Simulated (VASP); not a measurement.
All values below come from vdW-DF2, VASP's PBE PAW potentials (set 64) (plane waves; VASP).

The input files of a VASP run:

**KPOINTS**
```
k-points along high-symmetry lines
15
Line-mode
Reciprocal
  0.000000   0.000000   0.000000 ! GAMMA
  0.500000   0.000000   0.500000 ! X

  0.500000   0.000000   0.500000 ! X
  0.625000   0.250000   0.625000 ! U

  0.375000   0.375000   0.750000 ! K
  0.000000   0.000000   0.000000 ! GAMMA

  0.000000   0.000000   0.000000 ! GAMMA
  0.500000   0.500000   0.500000 ! L

  0.500000   0.500000   0.500000 ! L
  0.500000   0.250000   0.750000 ! W

  0.500000   0.250000   0.750000 ! W
  0.500000   0.000000   0.500000 ! X
```

INCAR:
```
SYSTEM = TiN
PREC = Accurate
ENCUT = 520
EDIFF = 1E-7
NELM = 100
ALGO = Normal
LREAL = .FALSE.
LASPH = .TRUE.
ISMEAR = 0
SIGMA = 0.05
GGA = ML
ZAB_VDW = -1.8867
LUSE_VDW = .TRUE.
AGGAC = 0.0
LMAXMIX = 4
LWAVE = .FALSE.
LCHARG = .FALSE.
LORBIT = 11
ICHARG = 11
```

### POSCAR
```
TiN
3.059040
  0.0000000000   0.7071068454   0.7071068454
  0.7071068454   0.0000000000   0.7071068454
  0.7071068454   0.7071068454   0.0000000000
Ti N
1 1
Cartesian
  0.0000000000   0.0000000000   0.0000000000
  0.7071068454   0.7071068454   0.7071068454
```

POTCAR, in this order: Ti_sv N (PBE.64 set). Program: vasp_std. Read from the step before: CHGCAR.

Output

File OUTCAR:
```
 ion  position               nearest neighbor table
   1  0.000  0.000  0.000-   2 2.16   2 2.16   2 2.16   2 2.16   2 2.16   2 2.16
   2  0.500  0.500  0.500-   1 2.16   1 2.16   1 2.16   1 2.16   1 2.16   1 2.16
  LATTYP: Found a face centered cubic cell.
 ALAT       =     4.3261362486
 Subroutine PRICEL returns:
 Original cell was already a primitive cell.
 Subroutine GETGRP returns: Found 48 space group operations
The static configuration has the point symmetry O_h .
The dynamic configuration has the point symmetry O_h .
 Subroutine INISYM returns: Found 48 space group operations
   k-points           NKPTS =     90   k-points in BZ     NKDIM =     90   number of bands    NBANDS=     12
   number of dos      NEDOS =    301   number of ions     NIONS =      2
   total plane-waves  NPLWV =  13824
   dimension x,y,z NGX =    24 NGY =   24 NGZ =   24
   dimension x,y,z NGXF=    48 NGYF=   48 NGZF=   48
   ions per type =               1   1
   PREC   = accura    normal or accurate (medium, high low for compatibility)
   ISTART =      0    job   : 0-new  1-cont  2-samecut
   ICHARG =     11    charge: 1-file 2-atom 10-const
   ISPIN  =      1    spin polarized calculation?
   LNONCOLLINEAR =      F non collinear calculations
   LSORBIT =      F    spin-orbit coupling
   INIWAV =      1    electr: 0-lowe 1-rand  2-diag
   ENCUT  =  520.0 eV  38.22 Ry    6.18 a.u.   5.69  5.69  5.69*2*pi/ulx,y,z
   NELM   =    100;   NELMIN=  2; NELMDL= -5     # of ELM steps
   EDIFF  = 0.1E-06   stopping-criterion for ELM
   LREAL  =      F    real-space projection
   NLSPLINE    = F    spline interpolate recip. space projectors
   LMAXMIX     =    4 max onsite mixed and CHGCAR
   VOSKOWN=      0    Vosko Wilk Nusair interpolation
   EDIFFG = 0.1E-05   stopping-criterion for IOM
   NSW    =      0    number of steps for IOM
   NBLOCK =      1;   KBLOCK =      1    inner block; outer block
   IBRION =     -1    ionic relax: 0-MD 1-quasi-New 2-CG
   NFREE  =      0    steps in history (QN), initial steepest desc. (CG)
   ISIF   =      2    stress and relaxation
   ISYM   =      2    0-nonsym 1-usesym 2-fastsym
   TEIN   =    0.0    initial temperature
   TEBEG  =    0.0;   TEEND  =   0.0 temperature during run
...
```

### OSZICAR
```
       N       E                     dE             d eps       ncg     rms          rms(c)
DAV:   1     0.141161863728E+03    0.14116E+03   -0.91669E+03  2160   0.169E+03
DAV:   2    -0.670295949997E+00   -0.14183E+03   -0.13649E+03  2288   0.407E+02
DAV:   3    -0.119481381536E+02   -0.11278E+02   -0.10681E+02  3076   0.107E+02
DAV:   4    -0.123396137839E+02   -0.39148E+00   -0.38423E+00  2796   0.182E+01
DAV:   5    -0.123538910203E+02   -0.14277E-01   -0.13586E-01  2996   0.298E+00
DAV:   6    -0.123541295163E+02   -0.23850E-03   -0.23840E-03  2636   0.339E-01
DAV:   7    -0.123541348927E+02   -0.53763E-05   -0.53755E-05  3132   0.392E-02
DAV:   8    -0.123541349673E+02   -0.74640E-07   -0.75058E-07  2168   0.437E-03
   1 F= -.12354135E+02 E0= -.12352263E+02  d E =-.374339E-02
```

**OUTCAR**
```
 val. band max:       10.1503499115   @ k =   0.0268   0.0268   0.0536

 cond. band min:      10.1684813394   @ k =   0.0357   0.0357   0.0357



 k-point     1 :       0.0000    0.0000    0.0000
  band No.  band energies     occupation
      1     -47.4400      2.00000
      2     -23.4452      2.00000
      3     -23.4452      2.00000
      4     -23.4452      2.00000
      5      -5.8562      2.00000
      6       8.7348      2.00000
      7       8.7348      2.00000
      8       8.7348      2.00000
      9      10.1314      1.49850
     10      10.1315      1.49849
     11      10.1315      1.49849
     12      11.2142      0.00000

 k-point     2 :       0.0357    0.0000    0.0357
  band No.  band energies     occupation
      1     -47.4388      2.00000
      2     -23.4513      2.00000
      3     -23.4472      2.00000
      4     -23.4472      2.00000
      5      -5.8274      2.00000
      6       8.4549      2.00000
      7       8.6472      2.00000
      8       8.6472      2.00000
      9      10.0995      1.88525
     10      10.2501      0.00729
     11      10.2501      0.00729
     12      11.2249      0.00000

 k-point     3 :       0.0714    0.0000    0.0714
  band No.  band energies     occupation
      1     -47.4353      2.00000
      2     -23.4690      2.00000
      3     -23.4531      2.00000
      4     -23.4531      2.00000
      5      -5.7435      2.00000
      6       7.8394      2.00000
      7       8.4491      2.00000
      8       8.4491      2.00000
      9      10.0063      1.99997
     10      10.5384      0.00000
     11      10.5384      0.00000
     12      11.2564      0.00000

 k-point     4 :       0.1071    0.0000    0.1071
  band No.  band energies     occupation
      1     -47.4297      2.00000
      2     -23.4972      2.00000
      3     -23.4626      2.00000
      4     -23.4626      2.00000
      5      -5.6118      2.00000
      6       7.1399      2.00000
      7       8.2265      2.00000
...
```

The density is held fixed in this step, so its total energy and stress have no physical meaning.

The compound is TiN in the rock salt structure. It was relaxed first, which changed the volume by +6 %. The electron count is odd and the run is not spin-polarised, which forces a metal.
